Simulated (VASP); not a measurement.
Level of theory: HSE06 screened hybrid, VASP's PBE PAW potentials (set 64) (plane waves; VASP).

The input files of a VASP run:

### POSCAR
```
Mg32O31
1
    8.4869590160     0.0000000000     0.0000000000
    0.0000000000     8.4869590160     0.0000000000
    0.0000000000     0.0000000000     8.4869590160
Mg O
32 31
Direct
  0.4998936278   0.9994054215   0.9982159561
  0.7500048585   0.2498456878   0.0000359806
  0.7510180227   0.9997148301   0.2499766827
  0.0000103844   0.9998517770   0.9991587120
  0.2500600857   0.2497601043   0.0001104102
  0.5002906964   0.4995498594   0.9881778447
  0.7499751268   0.7497859762   0.0001289379
  0.2483560729   0.9997326675   0.2499879228
  0.4998294795   0.2379655240   0.2496221673
  0.7613395940   0.5000109300   0.2502442516
  0.4998463910   0.9996999637   0.5009115186
  0.7499489924   0.2497639361   0.5000032928
  0.7508888161   0.9998976127   0.7500633331
  0.0001857693   0.4998438633   0.9991462348
  0.2499843671   0.7495353175   0.0000134953
  0.9995617278   0.2485771044   0.2501373004
  0.2386507360   0.4995739042   0.2502704243
  0.4996079781   0.7608640784   0.2496972512
  0.9999333924   0.9999262080   0.5010142946
  0.2498521075   0.2496730399   0.4999662233
  0.5002187840   0.4995048987   0.5110653248
  0.7498713685   0.7500220864   0.5000273104
  0.2489827759   0.9998205125   0.7500375757
  0.5001132043   0.2482848600   0.7496853820
  0.7516566162   0.4999657250   0.7500095324
  0.9999529447   0.7512367988   0.2501962212
  0.0000785983   0.4999256208   0.5016238237
  0.2500043641   0.7497133567   0.5000589959
  0.9999721906   0.2490800648   0.7501085376
  0.2489546180   0.4996003488   0.7500330293
  0.4999602000   0.7509323093   0.7496338719
  0.0000969128   0.7508231956   0.7501563837
  0.7467932046   0.2528389727   0.2500252514
  0.9999740221   0.4998616249   0.2503009070
  0.9999268282   0.2509559210   0.4990610195
  0.2528929106   0.2525735565   0.2500299100
  0.7466103423   0.7467845611   0.2500566699
  0.9996690117   0.9998781501   0.2501025019
  0.5000337296   0.2525399898   0.4965223507
  0.7471891004   0.4998787006   0.4970483368
  0.9999382100   0.7488808733   0.4990370764
  0.7490039958   0.2509763988   0.7500307785
  0.0003339348   0.4999125058   0.7502719033
  0.9999254306   0.2509746154   0.0012046281
  0.2527200746   0.7467036839   0.2500545702
  0.4996817901   0.9994893023   0.2496671632
  0.2531456499   0.4996115934   0.4968761729
  0.4998834026   0.7465911054   0.4966534419
  0.7488465610   0.9997566875   0.4989428026
  0.2511074553   0.2509221666   0.7499803784
  0.5002381325   0.4995330117   0.7497014087
  0.7489601091   0.7488338608   0.7500029536
  0.9999681804   0.9999704887   0.7500774601
  0.5001475997   0.2526072735   0.0028402215
  0.7470086158   0.4999179340   0.0031978855
  0.0001067330   0.7487357654   0.0013053866
  0.2509426792   0.9998128294   0.4989947108
  0.2511302679   0.7485219370   0.7499973391
  0.4998848456   0.9996723981   0.7496739929
  0.2534260938   0.4996065106   0.0033938644
  0.4998960216   0.7465721266   0.0027732587
  0.7489564280   0.9997307096   0.0010622099
  0.2509528353   0.9997761616   0.0009982226
```

**KPOINTS**
```
kpoints
0
gamma
1 1 1
0 0 0
```

**INCAR**
```
SYSTEM = Mg32O31
PREC = Normal
ENCUT = 400
EDIFF = 1E-5
NELM = 50
ALGO = Normal
LREAL = Auto
LASPH = .TRUE.
ISMEAR = 0
SIGMA = 0.05
GGA = PE
LWAVE = .FALSE.
LCHARG = .FALSE.
NELMIN = 4
ISYM = 0
ISPIN = 2
NUPDOWN = 2
MAGMOM = 63*0.0317
LORBIT = 10
HFSCREEN = 0.2
AEXX = 0.25
LHFCALC = .TRUE.
PRECFOCK = Fast
ISIF = 0
```

POTCAR, in this order: Mg O (PBE.64 set). Program: vasp_gam. Read from the step before: WAVECAR.

Output of the run:

**OSZICAR**
```
       N       E                     dE             d eps       ncg     rms          rms(c)
DAV:   1    -0.439746266355E+03   -0.43975E+03   -0.77139E+00   632   0.789E+00    0.164E+00
DAV:   2    -0.439806827992E+03   -0.60562E-01   -0.16678E-01   696   0.960E-01    0.105E+00
DAV:   3    -0.439787467589E+03    0.19360E-01   -0.16173E-02   704   0.292E-01    0.668E-01
DAV:   4    -0.439782801478E+03    0.46661E-02   -0.47604E-03   688   0.162E-01    0.433E-01
DAV:   5    -0.439781088077E+03    0.17134E-02   -0.67281E-04   696   0.960E-02    0.252E-01
DAV:   6    -0.439780480909E+03    0.60717E-03   -0.26297E-04   676   0.605E-02    0.142E-01
DAV:   7    -0.439780275037E+03    0.20587E-03   -0.71160E-05   690   0.330E-02    0.820E-02
DAV:   8    -0.439780203315E+03    0.71723E-04   -0.26520E-05   482   0.193E-02    0.491E-02
DAV:   9    -0.439780178703E+03    0.24611E-04   -0.11937E-05   420   0.134E-02    0.294E-02
DAV:  10    -0.439780170245E+03    0.84587E-05   -0.43505E-06   352   0.814E-03
   1 F= -.43978017E+03 E0= -.43978017E+03  d E =-.460821E-19  mag=     2.0000
```

OUTCAR:
```
------------------------ aborting loop because EDIFF is reached ----------------------------------------
  volume of cell :      611.30
      direct lattice vectors                 reciprocal lattice vectors
     8.486959016  0.000000000  0.000000000     0.117827834  0.000000000  0.000000000
     0.000000000  8.486959016  0.000000000     0.000000000  0.117827834  0.000000000
     0.000000000  0.000000000  8.486959016     0.000000000  0.000000000  0.117827834
  FREE ENERGIE OF THE ION-ELECTRON SYSTEM (eV)
  ---------------------------------------------------
  free  energy   TOTEN  =      -439.7801702447 eV

  energy  without entropy=     -439.7801702447  energy(sigma->0) =     -439.78017024

  exchange ACFDT corr.  =         0.00000000  see jH, gK, PRB 81, 115126

 total charge

# of ion       s       p       d       tot
------------------------------------------
    1        0.146   0.169   0.071   0.386
    2        0.147   0.170   0.073   0.389
    3        0.146   0.169   0.071   0.386
    4        0.148   0.168   0.071   0.386
    5        0.147   0.170   0.072   0.389
    6        0.151   0.176   0.074   0.401
    7        0.147   0.170   0.072   0.389
    8        0.146   0.169   0.071   0.386
    9        0.151   0.176   0.074   0.401
   10        0.151   0.176   0.073   0.401
   11        0.146   0.169   0.071   0.387
   12        0.147   0.170   0.073   0.389
   13        0.147   0.168   0.071   0.386
   14        0.146   0.169   0.071   0.386
   15        0.147   0.170   0.072   0.389
   16        0.146   0.169   0.071   0.386
   17        0.151   0.176   0.073   0.401
   18        0.151   0.176   0.073   0.401
   19        0.148   0.168   0.071   0.387
   20        0.147   0.170   0.073   0.389
   21        0.151   0.176   0.073   0.400
   22        0.147   0.170   0.073   0.389
   23        0.147   0.168   0.071   0.386
   24        0.146   0.169   0.071   0.386
   25        0.146   0.169   0.071   0.386
   26        0.146   0.169   0.072   0.387
   27        0.146   0.169   0.071   0.387
   28        0.147   0.170   0.072   0.389
   29        0.148   0.168   0.071   0.387
   30        0.146   0.169   0.071   0.386
   31        0.146   0.169   0.071   0.386
   32        0.147   0.168   0.071   0.386
   33        1.577   3.576   0.000   5.152
   34        1.580   3.597   0.000   5.177
   35        1.578   3.577   0.000   5.156
   36        1.577   3.576   0.000   5.153
   37        1.577   3.576   0.000   5.153
   38        1.578   3.580   0.000   5.158
   39        1.577   3.576   0.000   5.153
   40        1.577   3.576   0.000   5.153
   41        1.578   3.577   0.000   5.155
   42        1.579   3.577   0.000   5.156
   43        1.578   3.580   0.000   5.158
   44        1.578   3.577   0.000   5.155
   45        1.577   3.576   0.000   5.153
   46        1.580   3.597   0.000   5.177
   47        1.577   3.576   0.000   5.153
   48        1.577   3.576   0.000   5.152
   49        1.578   3.577   0.000   5.156
   50        1.579   3.577   0.000   5.156
   51        1.580   3.597   0.000   5.177
   52        1.579   3.577   0.000   5.155
   53        1.581   3.579   0.000   5.160
   54        1.577   3.576   0.000   5.153
   55        1.577   3.575   0.000   5.152
   56        1.578   3.577   0.000   5.155
   57        1.578   3.577   0.000   5.156
   58        1.579   3.577   0.000   5.156
   59        1.578   3.580   0.000   5.158
   60        1.577   3.575   0.000   5.152
   61        1.577   3.576   0.000   5.153
   62        1.578   3.577   0.000   5.155
   63        1.578   3.577   0.000   5.155
--------------------------------------------------
tot         53.642 116.389   2.305 172.336

 magnetization (x)

# of ion       s       p       d       tot
------------------------------------------
    1        0.009   0.000   0.000   0.009
    2        0.009   0.000  -0.000   0.009
    3        0.009   0.000   0.000   0.009
    4        0.010   0.000   0.000   0.011
    5        0.009   0.000  -0.000   0.009
    6        0.008   0.009   0.003   0.020
    7        0.009   0.000  -0.000   0.009
    8        0.009   0.000   0.000   0.009
    9        0.008   0.009   0.003   0.020
   10        0.008   0.009   0.004   0.020
   11        0.009   0.000   0.000   0.009
   12        0.009   0.000  -0.000   0.009
   13        0.010   0.000   0.000   0.011
   14        0.009   0.000   0.000   0.009
   15        0.009   0.000  -0.000   0.009
   16        0.009   0.000   0.000   0.009
   17        0.008   0.009   0.004   0.020
   18        0.008   0.009   0.004   0.020
   19        0.010   0.000   0.000   0.011
   20        0.009   0.000  -0.000   0.009
   21        0.008   0.009   0.004   0.020
   22        0.009   0.000  -0.000   0.009
...
```
(Selected blocks of OUTCAR.)

The supercell is sampled at Γ alone, which is coarse: total energies, pressure and levels can be off, energies of defects by several tenths of an eV.

The cell is a supercell with a defect, built from MgO (rock salt): vac_O, a neutral oxygen vacancy. NUPDOWN = 2 holds it in the triplet, an excited state: the ground state of this vacancy is a closed-shell singlet, with both electrons paired in the vacancy's level. The cell's shape comes from a PBE relaxation.
